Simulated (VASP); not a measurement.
# A VASP study of MnS (Alabandite) (PBEsol + D3(BJ) + U): structure first, properties next, part 8 of 12

What structure does MnS (Alabandite) take at this level, and what are its properties? The start is a cell from a database of measured crystal structures.

VASP 6.6.1, plane waves and PAW; the level of theory is named at each step.

Still holding for the runs below: The magnetic order is the lowest of the few collinear ones that converged above; longer or canted patterns were not tried. The cell is doubled for it, so bands and modes from the zone boundary of the chemical cell fold onto Γ and the labels are those of the larger cell.

So far. Step 9 (Band structure (PBEsol + D3(BJ) + U)): The path shows an indirect gap of 1.67 eV (valence top at Z, conduction bottom at F). The least direct gap is 2.23 eV.

## Step 10: Density of states (PBEsol + D3(BJ) + U)

Level of this step: PBEsol with D3(BJ), DFT+U (Mn d 3 eV), spin-polarised from an antiferromagnetic start; plane waves and PAW (Mn_pv, S) (VASP).

A density of states needs more k-points than a total energy; ISMEAR = -5 takes tetrahedra, and LORBIT projects the states on the PAW spheres. The mesh is finer than in the run before.

File INCAR:

```
SYSTEM = MnS
PREC = Accurate
ENCUT = 400
EDIFF = 1E-06
NELM = 100
ISMEAR = -5
SIGMA = 0.05
LREAL = .FALSE.
ALGO = Normal
GGA = PS
IVDW = 12
NBANDS = 35
ISPIN = 2
MAGMOM = 4.38 -4.38 0 0
LDAU = .TRUE.
LDAUTYPE = 2
LDAUL = 2 -1
LDAUU = 3 0
LDAUJ = 0 0
LDAUPRINT = 1
LASPH = .TRUE.
LMAXMIX = 4
LORBIT = 11
LWAVE = .FALSE.
LCHARG = .FALSE.
KPAR = 4
NEDOS = 2001
```

File POSCAR:

```
MnS
1.0
    0.0000000000      2.5462760484      2.5462760484
    2.5462760484      0.0000000000      2.5462760484
    5.0619267650      5.0619267650      0.0306253317
Mn S
2 2
Direct
    0.0000000000      0.0000000000      0.0000000000
    0.0000000000      0.0000000000      0.5000000000
    0.5000000000      0.5000000000      0.2500000000
    0.5000000000      0.5000000000      0.7500000000
```

File KPOINTS:

```
Automatic mesh
0
Gamma
13 13 13
0 0 0
```

Potentials, in the order of the species: Mn_pv and S (PBE family, release 64).

On the command line:

```sh
$ mpirun -np 4 vasp_std
```

Output:

```text
[... set-up lines as in an earlier step ...]
 entering main loop
       N       E                     dE             d eps       ncg     rms          rms(c)
DAV:   1     0.350442172804E+03    0.35044E+03   -0.17300E+04 34260   0.992E+02
DAV:   2    -0.364915545709E+01   -0.35409E+03   -0.33457E+03 33738   0.319E+02
DAV:   3    -0.277296479466E+02   -0.24080E+02   -0.23655E+02 38360   0.925E+01
DAV:   4    -0.281648916634E+02   -0.43524E+00   -0.43418E+00 36024   0.125E+01
DAV:   5    -0.281716809281E+02   -0.67893E-02   -0.67882E-02 37764   0.169E+00    0.168E+01
DAV:   6    -0.274207256430E+02    0.75096E+00   -0.86605E+00 34980   0.336E+01    0.170E+01
DAV:   7    -0.280013485631E+02   -0.58062E+00   -0.18019E+00 35125   0.981E+00    0.985E+00
DAV:   8    -0.280084491833E+02   -0.71006E-02   -0.18526E-01 36995   0.357E+00    0.507E+00
DAV:   9    -0.280024802361E+02    0.59689E-02   -0.27395E-02 35755   0.125E+00    0.449E-01
DAV:  10    -0.280038545076E+02   -0.13743E-02   -0.64678E-03 40442   0.883E-01    0.241E-01
DAV:  11    -0.280040788082E+02   -0.22430E-03   -0.87635E-04 35696   0.190E-01    0.145E-01
DAV:  12    -0.280041389622E+02   -0.60154E-04   -0.20530E-04 35312   0.756E-02    0.713E-02
DAV:  13    -0.280041464179E+02   -0.74557E-05   -0.22828E-05 35508   0.270E-02    0.324E-02
DAV:  14    -0.280041454283E+02    0.98961E-06   -0.11809E-05 35723   0.178E-02    0.115E-02
DAV:  15    -0.280041487230E+02   -0.32947E-05   -0.19251E-06 34641   0.104E-02    0.446E-03
DAV:  16    -0.280041489957E+02   -0.27274E-06   -0.38653E-07 19091   0.351E-03
   1 F= -.29538401E+02 E0= -.29538401E+02  d E =0.000000E+00  mag=    -0.0000
```

The job ended after 3.2 min (4 MPI ranks of Intel Xeon Platinum 8259CL at 2.50GHz (Skylake/Cascade Lake), shared host; peak memory 2.4 GiB; 9.8 min of CPU time).

OUTCAR, selected parts (step 10):

```text
   k-points           NKPTS =    231   k-points in BZ     NKDIM =    231   number of bands    NBANDS=     35

   NELECT =      38.0000    total number of electrons

atom =   1  type =  1  l = 2

 onsite density matrix

spin component  1

spin component  2

 occupancies and eigenvectors

  o =  0.0228  v =  0.0000  0.0000  0.0000  0.0000  0.0000 -0.8163 -0.4078  0.0193 -0.4086  0.0000      0.0000  0.0000  0.0000  0.0000  0.0000  0.0000  0.0000  0.0000  0.0000  0.0000
  o =  0.0228  v =  0.0000  0.0000  0.0000  0.0000  0.0000  0.0005  0.7072 -0.0000 -0.7067  0.0193      0.0000  0.0000  0.0000  0.0000  0.0000  0.0000  0.0000  0.0000  0.0000  0.0000
  o =  0.0231  v =  0.0000  0.0000  0.0000  0.0000  0.0000 -0.5774  0.5774 -0.0000  0.5774  0.0000      0.0000  0.0000  0.0000  0.0000  0.0000  0.0000  0.0000  0.0000  0.0000  0.0000
  o =  0.1198  v =  0.0000  0.0000  0.0000  0.0000  0.0000 -0.0000  0.0136 -0.0000 -0.0136 -0.9998      0.0000  0.0000  0.0000  0.0000  0.0000  0.0000  0.0000  0.0000  0.0000  0.0000
  o =  0.1198  v =  0.0000  0.0000  0.0000  0.0000  0.0000  0.0158  0.0079  0.9998  0.0079 -0.0000      0.0000  0.0000  0.0000  0.0000  0.0000  0.0000  0.0000  0.0000  0.0000  0.0000
  o =  0.9221  v =  0.8130  0.4065  0.0921  0.4065  0.0000  0.0000  0.0000  0.0000  0.0000  0.0000      0.0000  0.0000  0.0000  0.0000  0.0000  0.0000  0.0000  0.0000  0.0000  0.0000
  o =  0.9221  v =  0.0000  0.7041  0.0000 -0.7041 -0.0921  0.0000  0.0000  0.0000  0.0000  0.0000      0.0000  0.0000  0.0000  0.0000  0.0000  0.0000  0.0000  0.0000  0.0000  0.0000
  o =  0.9227  v =  0.5774 -0.5774 -0.0000 -0.5774  0.0000  0.0000  0.0000  0.0000  0.0000  0.0000      0.0000  0.0000  0.0000  0.0000  0.0000  0.0000  0.0000  0.0000  0.0000  0.0000
  o =  0.9454  v = -0.0000  0.0651  0.0000 -0.0651  0.9958  0.0000  0.0000  0.0000  0.0000  0.0000      0.0000  0.0000  0.0000  0.0000  0.0000  0.0000  0.0000  0.0000  0.0000  0.0000
  o =  0.9454  v = -0.0752 -0.0376  0.9958 -0.0376 -0.0000  0.0000  0.0000  0.0000  0.0000  0.0000      0.0000  0.0000  0.0000  0.0000  0.0000  0.0000  0.0000  0.0000  0.0000  0.0000

atom =   2  type =  1  l = 2

 onsite density matrix

spin component  1

spin component  2

 occupancies and eigenvectors

  o =  0.0228  v = -0.8163 -0.4081  0.0193 -0.4082  0.0000  0.0000  0.0000  0.0000  0.0000  0.0000      0.0000  0.0000  0.0000  0.0000  0.0000  0.0000  0.0000  0.0000  0.0000  0.0000
  o =  0.0228  v =  0.0000  0.7070 -0.0000 -0.7070  0.0193  0.0000  0.0000  0.0000  0.0000  0.0000      0.0000  0.0000  0.0000  0.0000  0.0000  0.0000  0.0000  0.0000  0.0000  0.0000
  o =  0.0231  v = -0.5774  0.5774 -0.0000  0.5774  0.0000  0.0000  0.0000  0.0000  0.0000  0.0000      0.0000  0.0000  0.0000  0.0000  0.0000  0.0000  0.0000  0.0000  0.0000  0.0000
  o =  0.1198  v = -0.0000  0.0136 -0.0000 -0.0136 -0.9998  0.0000  0.0000  0.0000  0.0000  0.0000      0.0000  0.0000  0.0000  0.0000  0.0000  0.0000  0.0000  0.0000  0.0000  0.0000
  o =  0.1198  v =  0.0158  0.0079  0.9998  0.0079 -0.0000  0.0000  0.0000  0.0000  0.0000  0.0000      0.0000  0.0000  0.0000  0.0000  0.0000  0.0000  0.0000  0.0000  0.0000  0.0000
  o =  0.9221  v =  0.0000  0.0000  0.0000  0.0000  0.0000  0.8130  0.4065  0.0921  0.4065 -0.0000      0.0000  0.0000  0.0000  0.0000  0.0000  0.0000  0.0000  0.0000  0.0000  0.0000
  o =  0.9221  v =  0.0000  0.0000  0.0000  0.0000  0.0000 -0.0000  0.7041 -0.0000 -0.7041 -0.0921      0.0000  0.0000  0.0000  0.0000  0.0000  0.0000  0.0000  0.0000  0.0000  0.0000
  o =  0.9227  v =  0.0000  0.0000  0.0000  0.0000  0.0000 -0.5774  0.5774  0.0000  0.5774  0.0000      0.0000  0.0000  0.0000  0.0000  0.0000  0.0000  0.0000  0.0000  0.0000  0.0000
  o =  0.9454  v =  0.0000  0.0000  0.0000  0.0000  0.0000 -0.0000 -0.0651  0.0000  0.0651 -0.9958      0.0000  0.0000  0.0000  0.0000  0.0000  0.0000  0.0000  0.0000  0.0000  0.0000
  o =  0.9454  v =  0.0000  0.0000  0.0000  0.0000  0.0000  0.0752  0.0376 -0.9958  0.0376 -0.0000      0.0000  0.0000  0.0000  0.0000  0.0000  0.0000  0.0000  0.0000  0.0000  0.0000

 E-fermi :   6.8182

 spin component 1
 k-point     1 :       0.0000    0.0000    0.0000
  band No.  band energies     occupation
    ...
     15       5.6270      1.00000
     16       5.6270      1.00000
     17       5.7396      1.00000
     18       5.7396      1.00000
     19       5.8272      1.00000
     20       9.3326      0.00000
     21       9.3327      0.00000
     22       9.4432      0.00000
     23      10.1962      0.00000
     24      10.4103      0.00000
    ...

 k-point     2 :       0.0769    0.0000    0.0000
  band No.  band energies     occupation
    ...
     15       5.1331      1.00000
     16       5.2922      1.00000
     17       5.3602      1.00000
     18       6.0387      1.00000
     19       6.1330      1.00000
     20       9.2651      0.00000
     21       9.4076      0.00000
     22       9.4539      0.00000
     23      10.2375      0.00000
     24      10.4408      0.00000
    ...

 Edisp (eV)   -1.53425

  Total      -0.04562    -0.04562    -0.04562     0.00375    -0.00375    -0.00375
  in kB      -1.11682    -1.11682    -1.11682     0.09177    -0.09177    -0.09177
  external pressure =       -1.12 kB  Pullay stress =        0.00 kB

 POSITION                                       TOTAL-FORCE (eV/Angst)
 -----------------------------------------------------------------------------------
      0.00000      0.00000      0.00000         0.000000      0.000000     -0.000000
      2.53096      2.53096      0.01531        -0.000000     -0.000000     -0.000000
      2.53862      2.53862      2.55393         0.000000      0.000000      0.000000
      5.06958      5.06958      2.56925        -0.000000     -0.000000      0.000000
 -----------------------------------------------------------------------------------
    total drift:                                0.000000      0.000000     -0.000000

  FREE ENERGIE OF THE ION-ELECTRON SYSTEM (eV)
  ---------------------------------------------------
  free  energy   TOTEN  =       -29.5384009736 eV

  energy  without entropy=      -29.5384009736  energy(sigma->0) =      -29.53840097

[... 10 parts as in an earlier step ...]

[... 9 further parts left out ...]
```

This step gave:

```
irreducible k-points           : 231
Fermi energy                   : 6.818 eV
pressure                       : -0.1117 GPa
valence top at k               : 0, 0, 0.4615
conduction bottom at k         : 0.4615, 0.4615, 0
least direct gap at k          : 0.4615, 0, 0
gap on the k-mesh              : 1.695 eV
least direct gap on the k-mesh : 2.247 eV
```

The density of states has structure finer than the step of the table below, so its rows give means over 0.5 eV, whole bins alone (the curve runs from -11.9 to 6.04 eV). Peaks (eV: height): total -4.67: 8.06, -3.49: 6.88, -3.28: 6.83, 3.36: 8.58; Mn d -4.67: 4.77, -3.49: 5.02, -3.28: 5.00, 3.36: 6.63; S p -5.52: 1.40, -4.67: 1.31, -2.74: 1.41, -0.92: 1.56; Mn s -5.84: 0.235, 2.40: 0.249, 2.72: 0.412, 3.36: 0.226; Mn p -5.52: 0.189, -2.74: 0.157, 3.79: 0.148, 5.40: 0.271.

States under -11.9 eV and over 6.0 eV are left out; both spin channels agree and are summed. Density of states against energy, zero at the valence-band top; means over each step; values in states/eV/cell:

```tsv
energy (eV)	total	Mn d	S p	Mn s	Mn p	S s
-7.0	0	0	0	0	0	0
-6.5	0.511	0.0660	0.130	0.0527	0.00292	0.00278
-6.0	2.20	0.408	0.553	0.170	0.0271	0.0190
-5.5	3.70	0.740	0.970	0.151	0.115	0.0340
-5.0	4.37	2.00	0.850	0.0533	0.0778	0.0268
-4.5	5.58	3.07	0.951	0.0389	0.0652	0.0332
-4.0	4.27	2.61	0.568	0.0310	0.0543	0.0222
-3.5	4.96	3.49	0.494	0.0673	0.0425	0.0243
-3.0	4.72	2.44	0.957	0.0772	0.0999	0.0252
-2.5	3.36	1.24	0.977	0.0469	0.100	0.0220
-2.0	1.82	0.526	0.642	0.0228	0.0469	0.0139
-1.5	2.36	0.855	0.691	0.0467	0.0526	0.0387
-1.0	4.03	1.55	1.24	0.0245	0.0817	0.0513
-0.5	2.04	0.712	0.728	0.00783	0.0313	0.0243
0.0	0.0553	0.0144	0.0239	6.9e-5	0.00106	1.0e-4
0.5	0	0	0	0	0	0
1.0	0	0	0	0	0	0
1.5	0.0688	0.0418	0.00172	0.00111	8.1e-5	1.6e-4
2.0	2.17	1.34	0.0569	0.0588	0.00688	0.0101
2.5	4.34	2.77	0.0960	0.228	0.0319	0.0478
3.0	5.46	3.82	0.186	0.193	0.0685	0.0588
3.5	6.29	4.72	0.273	0.123	0.103	0.0699
4.0	2.45	1.56	0.162	0.0864	0.0776	0.0692
4.5	1.30	0.388	0.101	0.144	0.0862	0.0731
5.0	2.09	0.355	0.152	0.193	0.203	0.128
5.5	2.37	0.327	0.208	0.215	0.248	0.148
```

The gap on this mesh is 1.69 eV. In the top eV of the valence band the largest shares in the PAW spheres are Mn d 36 % and S p 34 %; in the lowest eV of the conduction band, Mn d 63 %. The rest lies in smaller channels or between the spheres.

## Step 11: Core-level energies (PBEsol + D3(BJ) + U)

Core levels shift with the potential at each site, so they tell like atoms on unlike sites apart.

Edit INCAR of step 10 so:

```diff
@@ -5,3 +5,3 @@
 NELM = 100
-ISMEAR = -5
+ISMEAR = 0
 SIGMA = 0.05
@@ -11,3 +11,3 @@
 IVDW = 12
-NBANDS = 35
+NBANDS = 27
 ISPIN = 2
@@ -26,2 +26,2 @@
 KPAR = 4
-NEDOS = 2001
+ICORELEVEL = 1
```

POSCAR is that of step 10.

File KPOINTS:

```
Automatic mesh
0
Gamma
9 9 9
0 0 0
```

On the command line:

```sh
$ mpirun -np 4 vasp_std
```

Output:

```text
[... set-up lines as in an earlier step ...]
 entering main loop
       N       E                     dE             d eps       ncg     rms          rms(c)
DAV:   1     0.338794617730E+03    0.33879E+03   -0.18501E+04 10156   0.129E+03
DAV:   2    -0.265624874729E+01   -0.34145E+03   -0.32971E+03  9364   0.385E+02
DAV:   3    -0.274984009303E+02   -0.24842E+02   -0.24472E+02 10615   0.108E+02
DAV:   4    -0.281595672746E+02   -0.66117E+00   -0.65907E+00 10685   0.178E+01
DAV:   5    -0.281714190080E+02   -0.11852E-01   -0.11847E-01 10904   0.266E+00    0.168E+01
DAV:   6    -0.273718101359E+02    0.79961E+00   -0.18144E+01 10135   0.435E+01    0.164E+01
DAV:   7    -0.279857393024E+02   -0.61393E+00   -0.24139E+00  9534   0.132E+01    0.959E+00
DAV:   8    -0.279998431184E+02   -0.14104E-01   -0.28429E-01 10662   0.496E+00    0.493E+00
DAV:   9    -0.279987168759E+02    0.11262E-02   -0.35708E-02  9915   0.170E+00    0.521E-01
DAV:  10    -0.280036173297E+02   -0.49005E-02   -0.81152E-03 11286   0.124E+00    0.269E-01
DAV:  11    -0.280039148383E+02   -0.29751E-03   -0.16099E-03 11227   0.261E-01    0.161E-01
DAV:  12    -0.280039887118E+02   -0.73874E-04   -0.23909E-04 10512   0.908E-02    0.668E-02
DAV:  13    -0.280039978053E+02   -0.90935E-05   -0.18830E-05 10681   0.313E-02    0.276E-02
DAV:  14    -0.280040003235E+02   -0.25182E-05   -0.41590E-06  9955   0.123E-02    0.107E-02
DAV:  15    -0.280039998582E+02    0.46531E-06   -0.68927E-06 11164   0.140E-02
   1 F= -.29538252E+02 E0= -.29538252E+02  d E =-.766931E-12  mag=     0.0000
```

The job ended after 57 s (4 MPI ranks; peak memory 1.2 GiB).

From OUTCAR (step 11):

```text
   NELECT =      38.0000    total number of electrons

atom =   1  type =  1  l = 2

 onsite density matrix

spin component  1

spin component  2

  0.0229 -0.0001  0.0015 -0.0001 -0.0000
 -0.0001  0.0229  0.0008  0.0001 -0.0013
  0.0015  0.0008  0.1197  0.0008 -0.0000
 -0.0001  0.0001  0.0008  0.0229  0.0013
 -0.0000 -0.0013 -0.0000  0.0013  0.1197

 occupancies and eigenvectors

  o =  0.0228  v =  0.0000  0.0000  0.0000  0.0000  0.0000 -0.8163 -0.4080  0.0194 -0.4084  0.0000      0.0000  0.0000  0.0000  0.0000  0.0000  0.0000  0.0000  0.0000  0.0000  0.0000
  o =  0.0228  v =  0.0000  0.0000  0.0000  0.0000  0.0000  0.0002  0.7071 -0.0000 -0.7069  0.0194      0.0000  0.0000  0.0000  0.0000  0.0000  0.0000  0.0000  0.0000  0.0000  0.0000
  o =  0.0231  v =  0.0000  0.0000  0.0000  0.0000  0.0000 -0.5774  0.5774 -0.0000  0.5774  0.0000      0.0000  0.0000  0.0000  0.0000  0.0000  0.0000  0.0000  0.0000  0.0000  0.0000
  o =  0.1198  v =  0.0000  0.0000  0.0000  0.0000  0.0000 -0.0000  0.0137 -0.0000 -0.0137 -0.9998      0.0000  0.0000  0.0000  0.0000  0.0000  0.0000  0.0000  0.0000  0.0000  0.0000
  o =  0.1198  v =  0.0000  0.0000  0.0000  0.0000  0.0000  0.0158  0.0079  0.9998  0.0079 -0.0000      0.0000  0.0000  0.0000  0.0000  0.0000  0.0000  0.0000  0.0000  0.0000  0.0000
  o =  0.9220  v =  0.8130  0.4065  0.0918  0.4065  0.0000  0.0000  0.0000  0.0000  0.0000  0.0000      0.0000  0.0000  0.0000  0.0000  0.0000  0.0000  0.0000  0.0000  0.0000  0.0000
  o =  0.9220  v =  0.0000  0.7041  0.0000 -0.7041 -0.0918  0.0000  0.0000  0.0000  0.0000  0.0000      0.0000  0.0000  0.0000  0.0000  0.0000  0.0000  0.0000  0.0000  0.0000  0.0000
  o =  0.9227  v =  0.5774 -0.5774 -0.0000 -0.5774 -0.0000  0.0000  0.0000  0.0000  0.0000  0.0000      0.0000  0.0000  0.0000  0.0000  0.0000  0.0000  0.0000  0.0000  0.0000  0.0000
  o =  0.9454  v = -0.0000 -0.0649  0.0000  0.0649 -0.9958  0.0000  0.0000  0.0000  0.0000  0.0000      0.0000  0.0000  0.0000  0.0000  0.0000  0.0000  0.0000  0.0000  0.0000  0.0000
  o =  0.9454  v = -0.0749 -0.0375  0.9958 -0.0375  0.0000  0.0000  0.0000  0.0000  0.0000  0.0000      0.0000  0.0000  0.0000  0.0000  0.0000  0.0000  0.0000  0.0000  0.0000  0.0000

atom =   2  type =  1  l = 2

 onsite density matrix

spin component  1

spin component  2

 occupancies and eigenvectors

  o =  0.0228  v = -0.8163 -0.4077  0.0194 -0.4087  0.0000  0.0000  0.0000  0.0000  0.0000  0.0000      0.0000  0.0000  0.0000  0.0000  0.0000  0.0000  0.0000  0.0000  0.0000  0.0000
  o =  0.0228  v =  0.0006  0.7073 -0.0000 -0.7067  0.0194  0.0000  0.0000  0.0000  0.0000  0.0000      0.0000  0.0000  0.0000  0.0000  0.0000  0.0000  0.0000  0.0000  0.0000  0.0000
  o =  0.0231  v = -0.5774  0.5774 -0.0000  0.5774  0.0000  0.0000  0.0000  0.0000  0.0000  0.0000      0.0000  0.0000  0.0000  0.0000  0.0000  0.0000  0.0000  0.0000  0.0000  0.0000
  o =  0.1198  v = -0.0000  0.0137 -0.0000 -0.0137 -0.9998  0.0000  0.0000  0.0000  0.0000  0.0000      0.0000  0.0000  0.0000  0.0000  0.0000  0.0000  0.0000  0.0000  0.0000  0.0000
  o =  0.1198  v =  0.0158  0.0079  0.9998  0.0079 -0.0000  0.0000  0.0000  0.0000  0.0000  0.0000      0.0000  0.0000  0.0000  0.0000  0.0000  0.0000  0.0000  0.0000  0.0000  0.0000
  o =  0.9220  v =  0.0000  0.0000  0.0000  0.0000  0.0000  0.8130  0.4065  0.0918  0.4065 -0.0000      0.0000  0.0000  0.0000  0.0000  0.0000  0.0000  0.0000  0.0000  0.0000  0.0000
  o =  0.9220  v =  0.0000  0.0000  0.0000  0.0000  0.0000 -0.0000  0.7041 -0.0000 -0.7041 -0.0918      0.0000  0.0000  0.0000  0.0000  0.0000  0.0000  0.0000  0.0000  0.0000  0.0000
  o =  0.9227  v =  0.0000  0.0000  0.0000  0.0000  0.0000 -0.5774  0.5774  0.0000  0.5774  0.0000      0.0000  0.0000  0.0000  0.0000  0.0000  0.0000  0.0000  0.0000  0.0000  0.0000
  o =  0.9454  v =  0.0000  0.0000  0.0000  0.0000  0.0000  0.0000  0.0649  0.0000 -0.0649  0.9958      0.0000  0.0000  0.0000  0.0000  0.0000  0.0000  0.0000  0.0000  0.0000  0.0000
  o =  0.9454  v =  0.0000  0.0000  0.0000  0.0000  0.0000  0.0749  0.0375 -0.9958  0.0375  0.0000      0.0000  0.0000  0.0000  0.0000  0.0000  0.0000  0.0000  0.0000  0.0000  0.0000

 the core state eigenenergies are
   1-  1s  -6415.5092  2s   -730.0999  2p   -616.3535  3s    -72.1545
   2-  1s  -6415.5092  2s   -730.0999  2p   -616.3535  3s    -72.1545
   3-  1s  -2392.1730  2s   -198.3611  2p   -143.1224
   4-  1s  -2392.1730  2s   -198.3611  2p   -143.1224

 E-fermi :   7.0009

 k-point     3 :       0.2222    0.0000    0.0000
  band No.  band energies     occupation
    ...
     15       3.7547      1.00000
     16       4.2387      1.00000
     17       4.6784      1.00000
     18       6.2925      1.00000
     19       6.3969      1.00000
     20       8.9178      0.00000
     21       9.5954      0.00000
     22       9.7654      0.00000
     23      10.0107      0.00000
     24      10.1975      0.00000
    ...

 Edisp (eV)   -1.53425

  Total      -0.03539    -0.03539    -0.03539     0.00337    -0.00337    -0.00337
  in kB      -0.86654    -0.86654    -0.86654     0.08257    -0.08257    -0.08257
  external pressure =       -0.87 kB  Pullay stress =        0.00 kB

 POSITION                                       TOTAL-FORCE (eV/Angst)
 -----------------------------------------------------------------------------------
      0.00000      0.00000      0.00000        -0.000000     -0.000000      0.000000
      2.53096      2.53096      0.01531         0.000000     -0.000000      0.000000
      2.53862      2.53862      2.55393        -0.000000      0.000000     -0.000000
      5.06958      5.06958      2.56925         0.000000     -0.000000     -0.000000
 -----------------------------------------------------------------------------------
    total drift:                                0.000000      0.000000     -0.000000

  FREE ENERGIE OF THE ION-ELECTRON SYSTEM (eV)
  ---------------------------------------------------
  free  energy   TOTEN  =       -29.5382518361 eV

  energy  without entropy=      -29.5382518361  energy(sigma->0) =      -29.53825184

[... 18 parts as in an earlier step ...]

[... 2 further parts left out ...]
```

These are scalar-relativistic Kohn-Sham levels of the ground state, with no core hole, so they are not binding energies.

Numbers from this step:

| Item | Value |
| --- | --- |
| SCF cycles | 15 |
| bands | 27 |
| irreducible k-points | 85 |
| Fermi energy | 7.001 eV |
| pressure | -0.08665 GPa |
| valence top at k | 0, 0, 0.4444 |
| conduction bottom at k | 0.4444, 0.4444, 0 |
| least direct gap at k | 0.4444, 0, 0 |
| gap on the k-mesh | 1.718 eV |
| least direct gap on the k-mesh | 2.260 eV |

Kohn-Sham core levels. Core levels, by row:

```tsv
atom	shell	level below the valence-band top (eV)
Mn1	1s	6422
Mn1	2s	736.9
Mn1	2p	623.1
Mn1	3s	78.94
Mn2	1s	6422
Mn2	2s	736.9
Mn2	2p	623.1
Mn2	3s	78.94
S3	1s	2399
S3	2s	205.1
S3	2p	149.9
S4	1s	2399
S4	2s	205.1
S4	2p	149.9
```

Atoms of one element give levels within 0.1 eV of each other.

(Continued in part 9 of 12.)

[Lines on the potential files, build, host, timing and source positions are cut from VASP's logs without a mark.]

[Logs are printed without paths, hosts, clocks, repeated set-up lines and the standing remarks that a program may print on its own settings, such as how far it seeks lower states.]

[Hosts, paths, dates, database ids (printed as entryN), source tags and the programs' standing remarks are cut or masked in the printed files.]

[A measured line is paired with the nearest computed mode of its activity, which favours agreement.]

[In band tables of VASP the shares of atoms and orbitals are scaled to a sum of 1 inside the atoms' spheres.]
